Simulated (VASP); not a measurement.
An input for the unnamed code (written as the equivalent of a VASP run, and not itself run):

Unnamed-code input:
```yaml
crystal:
  lattice:
    - [0.0000000, 2.5085894, 2.5085894]
    - [2.5085894, 0.0000000, 2.5085894]
    - [2.5085894, 2.5085894, 0.0000000]
  atoms:
    - { symbol: Zn, position: [0.0000000, 0.0000000, 0.0000000] }
    - { symbol: S, position: [0.5000000, 0.5000000, 0.5000000] }
kpoints:
  mp_grid: { grid: [11, 11, 11] }
hamiltonian:
  xc: pbesol
  pseudopotentials: { kind: paw }
scf:
  occupations: { method: methfessel_paxton, width: 0.1 }
  max_iter: 100
relax:
  max_steps: 60
  f_tol: 0.01
  cell: {}
output: { forces: true, stress: true, eigenvalues: true }
```

Task: Translate this input to VASP (INCAR, KPOINTS, POSCAR, choice of POTCAR).

Result: This is not unique; one that fits is 
### INCAR
```
ALGO = Normal
EDIFF = 1E-6
EDIFFG = -0.01
ENCUT = 400
GGA = PS
IBRION = 2
ISIF = 3
ISMEAR = 1
LASPH = .True.
LCHARG = .False.
LMAXMIX = 4
LREAL = .False.
LWAVE = .False.
NELM = 100
NSW = 60
PREC = Accurate
SIGMA = 0.1
SYSTEM = ZnS
```

File KPOINTS:
```
Automatic mesh
0
Gamma
11 11 11
0 0 0
```

POSCAR:
```
ZnS
1
    0.0000000000     2.5085893583     2.5085893583
    2.5085893583     0.0000000000     2.5085893583
    2.5085893583     2.5085893583     0.0000000000
Zn S
1 1
Direct
  0.0000000000   0.0000000000   0.0000000000
  0.5000000000   0.5000000000   0.5000000000
```

POTCAR, in this order: Zn S (PBE.64 set). Program: vasp_std.

The two are equivalent in intent, not identical: each code has its own PAW files, so the cut-off isn't converted (ENCUT is set for VASP's; basis.ecutwfc is left out, and the unnamed code then takes the one that its files recommend); the unnamed code stops its SCF on the density residual and VASP on the energy change (EDIFF).

The structure was generated: ZnS was put into the rock salt type (Fm-3m), which need not be its known phase. It was relaxed first, which changed the volume by +7 %. The start is the result of an earlier pass.
